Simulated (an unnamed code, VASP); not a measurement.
## Cross-check of SnCl (Cl-SnSn-Cl chair, 3 layers, AB) between VASP and the unnamed code

Wanted: the spread between two codes on one cell, functional and k mesh. The structure shown is the end of the unnamed-code relaxation below.

Program: the unnamed code. Level of theory: plane waves, with VASP 6.6.1 beside it; PBE with D3(BJ). Results are calculated unless marked as measured.

## (1) The structure

The cell holds 12 atoms: 6 Cl and 6 Sn. Cell: a = 4.867 Å, b = 4.867 Å, c = 77.840 Å, α = 90.0°, β = 90.0°, γ = 120.0°. Vacuum lies along c.

## (2) the unnamed code: relaxation, PBE with D3(BJ)

The unnamed code runs on its default PAW (the set named soft_2) files.

This run makes the geometry at which the two programs are then compared.

Contents of input.yaml:

```yaml
crystal:
  lattice:
    - [4.587, 0.0, 0.0]
    - [-2.2935, 3.9724585272, 0.0]
    - [0.0, 0.0, 77.8399999985]
  atoms:
    - { symbol: Cl, position: [0.6666666667, 0.3333333333, 0.3494347379] }
    - { symbol: Sn, position: [0.6666666667, 0.3333333333, 0.3803956834] }
    - { symbol: Sn, position: [0.3333333333, 0.6666666667, 0.3923004454] }
    - { symbol: Cl, position: [0.3333333333, 0.6666666667, 0.4232613909] }
    - { symbol: Cl, position: [0.0, 0.0, 0.4630866735] }
    - { symbol: Sn, position: [0.0, 0.0, 0.494047619] }
    - { symbol: Sn, position: [0.6666666667, 0.3333333333, 0.505952381] }
    - { symbol: Cl, position: [0.6666666667, 0.3333333333, 0.5369133265] }
    - { symbol: Cl, position: [0.6666666667, 0.3333333333, 0.5767386091] }
    - { symbol: Sn, position: [0.6666666667, 0.3333333333, 0.6076995546] }
    - { symbol: Sn, position: [0.3333333333, 0.6666666667, 0.6196043166] }
    - { symbol: Cl, position: [0.3333333333, 0.6666666667, 0.6505652621] }
  periodic: [true, true, false]
kpoints:
  mp_grid: { grid: [7, 7, 1] }
hamiltonian:
  xc: pbe
  dispersion: d3bj
scf:
  occupations: { method: fermi_dirac, width: 0.05 }
  convergence: { dr2_threshold: 1.0e-09 }
relax:
  f_tol: 0.015
  max_steps: 90
  cell: {}
output:
  write_potential: true
  write_density: true
  volumetric_format: npy
```

Run with:

```bash
$ dft run input.yaml --threads 4 --pin off --max-ram 6144MiB --backend cpu --events-out ev --progress --plain --runs-dir out
```

Numbers of over 12 decimals in the logs are rounded to 6 here.

Output:

```text
Warning: relax.cell: scf.convergence.dr2_threshold = 1e-9 eV is looser than the 1.0731210364e-10 eV advised for a relaxation that steers and ends on the stress (1e-10 eV for each atom of the cell: 12, times the square of relax.cell.stress_2d_tol = 0.05 N/m over 33.4 Å (the atoms' height at the walk's start and 5 Å past either face), 1.495e-2 GPa, over a crystal's default 0.05). What an SCF threshold leaves in a stress goes as its square root, and in the free energy as the threshold itself, and one threshold admits the most on a small cell: [figures from the program's tests cut] Set scf.convergence.dr2_threshold to 1.0731210364e-10 eV or tighter. [rest of the remark cut]
Engine: dft, aarch64-unknown-linux-gnu
Pseudopotentials: kind: paw
Pseudopotential: Cl, paw, valence charge 7, recommended cutoff 420 eV (normal), Cl.paw
Pseudopotential: Sn, paw, valence charge 14, recommended cutoff 420 eV (normal), Sn.paw
Functional definition: PBE
  parameter kappa = 0.804
  parameter beta = 0.066725
  exchange = pbe_x(kappa = kappa, mu = beta*pi^2/3)
  correlation = pbe_c(beta = beta)
Crystal: 12 atoms, lattice volume = 1418.375 Å³
Basis set: ecut = 420 eV, 27951 PW (Γ), exchange–correlation on 64×64×1080 points (8 copies of the dense FFT grid, shifted against one another)
Bands: 76, of which v1, the nominal top of the filled ones, is band 63 counted from 1 (62 counted from 0)
Symmetry: 6 space group operations
Space group: P3m1 (ITA 156), of the structure as read, at distance tolerance 1.1e-4 Å
k-points: 8 of 49 (time reversal used)
Non-local potential: Cl, projectors of the file, l = 0: 2, l = 1: 2, l = 2: 2
Non-local potential: Sn, projectors of the file, l = 0: 2, l = 1: 2, l = 2: 2, l = 3: 2
PAW form: soft (Blöchl's): semilocal exchange-correlation on the pseudo side does not see the compensation charge
PAW one-centre angular grid: Cl, 110 points (default); XC on 64 Gauss nodes
PAW one-centre angular grid: Sn, 590 points (default); XC on 64 Gauss nodes
Initial density: superposition of atomic densities (neutral atoms: chi_scale 0, normalization atom), corrected by the library's trained network
Initial wavefunctions: pseudopotential atomic-orbital guess
Functional: x = pbe(κ = 0.804, μ = 0.219515), c = pbe(β = 0.066725)
SCF iter   1: F=—  HF=-42630.568636 eV  |F-HF|=—  |Δ(HF+E_count)|=         —  Δρ=2.15e-3  dr2=3.53e-1  ethr=1.77e-3  ⟨swp⟩=14.8  Hψ=3804  notcnv=0  defer=7
preconditioner: auto → LDOS  [insulator: Δε(μ)=0.156 eV  Ē_g=6.810 eV  σ=0.050 eV  W_gap=0.53  n_scr=182 (ndim 8)  ℏωp=7.2 eV  f_vac=0.681  D(μ)=0.73/eV (n_scr^D=6)  ε∞_Penn≈2.1  β→1.0]
SCF iter   2: F=—  HF=-42630.720101 eV  |F-HF|=—  |Δ(HF+E_count)|=   1.51e-1  Δρ=4.19e-3  dr2=9.83e-1  ethr=2.80e-4  ⟨swp⟩=5.0  Hψ=1379  notcnv=0  defer=29  recentre
SCF iter   3: F=—  HF=-42630.492696 eV  |F-HF|=—  |Δ(HF+E_count)|=   2.27e-1  Δρ=2.74e-4  dr2=3.76e-3  ethr=2.80e-4  ⟨swp⟩=3.9  Hψ=1091  notcnv=0  defer=29
SCF iter   4: F=—  HF=-42630.493217 eV  |F-HF|=—  |Δ(HF+E_count)|=   5.21e-4  Δρ=1.29e-4  dr2=3.44e-4  ethr=2.98e-6  ⟨swp⟩=3.4  Hψ=1436  notcnv=0  defer=29
SCF iter   5: F=—  HF=-42630.493252 eV  |F-HF|=—  |Δ(HF+E_count)|=   3.46e-5  Δρ=4.30e-5  dr2=8.24e-5  ethr=2.73e-7  ⟨swp⟩=3.2  Hψ=1105  notcnv=0  defer=29
SCF iter   6: F=—  HF=-42630.493280 eV  |F-HF|=—  |Δ(HF+E_count)|=   2.89e-5  Δρ=2.21e-5  dr2=3.82e-5  ethr=6.54e-8  ⟨swp⟩=3.4  Hψ=1231  notcnv=0  defer=29
SCF iter   7: F=—  HF=-42630.493270 eV  |F-HF|=—  |Δ(HF+E_count)|=   1.04e-5  Δρ=6.25e-6  dr2=1.06e-6  ethr=3.03e-8  ⟨swp⟩=2.5  Hψ=741  notcnv=0  defer=29
SCF iter   8: F=—  HF=-42630.493659 eV  |F-HF|=—  |Δ(HF+E_count)|=   3.89e-4  Δρ=2.26e-6  dr2=1.77e-7  ethr=8.39e-10  ⟨swp⟩=3.2  Hψ=1287  notcnv=0  defer=29
SCF iter   9: F=—  HF=-42630.493659 eV  |F-HF|=—  |Δ(HF+E_count)|=   9.63e-8  Δρ=9.38e-7  dr2=2.91e-8  ethr=1.41e-10  ⟨swp⟩=3.5  Hψ=1236  notcnv=0  defer=29
SCF iter  10: F=—  HF=-42630.493659 eV  |F-HF|=—  |Δ(HF+E_count)|=   2.52e-8  Δρ=3.27e-7  dr2=1.99e-9  ethr=2.31e-11  ⟨swp⟩=2.9  Hψ=884  notcnv=0  defer=29
SCF iter  11: F=-42630.493659 eV  HF=-42630.493659 eV  |F-HF|=1.80e-9  |Δ(HF+E_count)|=   9.04e-9  Δρ=1.11e-7  dr2=3.30e-10  ethr=1.00e-12  ⟨swp⟩=11.5  Hψ=4585  notcnv=0
SCF 1 converged in 11 iterations: F = -42630.493659 eV  dr2 = 3.30e-10
  greatest PAW one-centre occupation: 0.991 electrons in one spin orbital (limit 2), on the Sn atom at site 10 (counted from 0), in its partial waves of l = 2
[...]
WARN: The output density's exchange-correlation potential varies sharply where the density is thin. Do not read a vacuum level from v_tot or v_xc, or from such a field of the output density. On a cell that repeats whose density bears no net charge and no dipole along the vacuum's axis use v_es (v_loc + v_h of the components); under efield.dipole_correction with no amplitude use v_es + v_field, which holds any externa [...]
SCF converged after 5 iterations
Free energy (F): -42631.086734 eV
Harris-Foulkes:  -42631.086734 eV  (|F-HF|=8.86e-8)
Internal energy: -42631.075964 eV  (E = F + TS)
E sigma→0 (E₀):  -42631.081349 eV
Entropy (-TS):   -0.010769 eV (-0.897 meV/atom)
Fermi energy:    -6.409525 eV
--- Per-component energies (eV) ---
  E_band       = -2438.458289
  E_kinetic    = 2079.926501
  E_local      = -806089.327221  (includes V_loc(G=0)·N_el)
  E_nonlocal   = -20.244634
  E_hartree    = 402506.887902
  E_xc         = -2929.749519
  E_vxc        = -1297.334297  (∫ρ·V_xc dr)
  E_paw        = -28781.319524  (= ΣΔE_a)
  E_vpaw       = -2125.254118  (= ΣTr[D̂ρ^β])
  E_aug_tail   = 0.000540  (compensation charges beyond the density's cutoff)
  E_ewald      = 390604.530684
  E_disp       = -1.780694  (pairwise vdW)
  E_smearing   = -0.010769  (= −TS)
  E_closure    = 0.000000  (closes the sum)
  Σ components = -42631.086734   (vs F -42631.086734, Δ=0.00e0)
--- Forces (eV/Å), atoms counted from 1 ---
  atom   1  Cl     0.00000000     0.00000000    -0.00044346
  atom   2  Sn     0.00000000     0.00000000     0.00296358
  atom   3  Sn     0.00000000    -0.00000000    -0.00160245
  atom   4  Cl     0.00000000    -0.00000000    -0.00161587
  atom   5  Cl     0.00000000     0.00000000     0.00367268
  atom   6  Sn     0.00000000     0.00000000     0.00227359
  atom   7  Sn    -0.00000000    -0.00000000    -0.00464933
  atom   8  Cl     0.00000000    -0.00000000     0.00150969
  atom   9  Cl     0.00000000     0.00000000    -0.00332014
  atom  10  Sn     0.00000000     0.00000000     0.00330169
  atom  11  Sn     0.00000000    -0.00000000    -0.00269403
  atom  12  Cl     0.00000000    -0.00000000     0.00060257
  max |Σ_I F_I| component: 1.48e-6 eV/Å
--- 2D stress c σ (N/m, compression-positive) ---
       -0.015551      -0.000000       0.000000
       -0.000000      -0.015551       0.000000
        0.000000       0.000000      -0.000000
  P = ½ c Tr σ = -0.0156 N/m
--- Band table (eV; the first three rows and the last of 8) ---
  k-point 0: bands = [... 59 lower, -6.8641, -6.4443, -6.4443, -6.4170, -6.4170, -6.3928, -6.3928, -4.6680, ... 9 higher]
  k-point 1: bands = [... 59 lower, -7.7335, -6.6602, -6.6289, -6.6005, -5.3774, -5.3616, -5.3498, -4.5062, ... 9 higher]
  k-point 2: bands = [... 59 lower, -8.1573, -7.0080, -6.9653, -6.9238, -5.0371, -5.0321, -5.0263, -4.0980, ... 9 higher]
  k-point 7: bands = [... 59 lower, -8.2921, -7.7051, -7.6918, -7.6899, -3.3964, -3.2930, -3.2074, -2.7943, ... 9 higher]
  the weakly bound empty levels are not read free of the cell's end (no_gap_told)
--- Relaxed structure (10 steps of the walk, 10 accepted, 2 SCFs on fresh bases) ---
  F+E_penalty+E_count = -42631.08673373 eV   max|allowed force component| = 4.649e-3 eV/Å   (the final SCF, on the basis selected at the relaxed cell)
  cell:  # Å, volume = 1596.9716 Å³
    - [4.867230, 0, 0]
    - [-2.433615, 4.215145, 0]
    - [0, 0, 77.8399999985]
  atoms:
    - { symbol: Cl, position: [0.666667, 0.333333, 0.359684] }
    - { symbol: Sn, position: [0.666667, 0.333333, 0.390150] }
    - { symbol: Sn, position: [0.333333, 0.666667, 0.398808] }
    - { symbol: Cl, position: [0.333333, 0.666667, 0.429256] }
    - { symbol: Cl, position: [-2.4671622769088904e-17, -1.8503717076816675e-17, 0.460672] }
    - { symbol: Sn, position: [-2.4671622769088904e-17, -1.8503717076816672e-17, 0.491123] }
    - { symbol: Sn, position: [0.666667, 0.333333, 0.499765] }
    - { symbol: Cl, position: [0.666667, 0.333333, 0.530228] }
    - { symbol: Cl, position: [0.666667, 0.333333, 0.575281] }
    - { symbol: Sn, position: [0.666667, 0.333333, 0.605740] }
    - { symbol: Sn, position: [0.333333, 0.666667, 0.614414] }
    - { symbol: Cl, position: [0.333333, 0.666667, 0.644880] }
```

It took 6.9 min on 4 threads of Arm Neoverse V1, shared host; peak memory 2.8 GiB.

(Continued in part 2 of 2.)

[Lines on the potential files, build, host, timing and source positions are cut from VASP's logs without a mark.]

[Logs are printed without paths, hosts, clocks, repeated set-up lines and the standing remarks that a program may print on its own settings, such as how far it seeks lower states.]

[Hosts, paths, dates, database ids (printed as entryN), source tags and the programs' standing remarks are cut or masked in the printed files.]

[VASP runs that did not converge can be left out without a line of their own.]
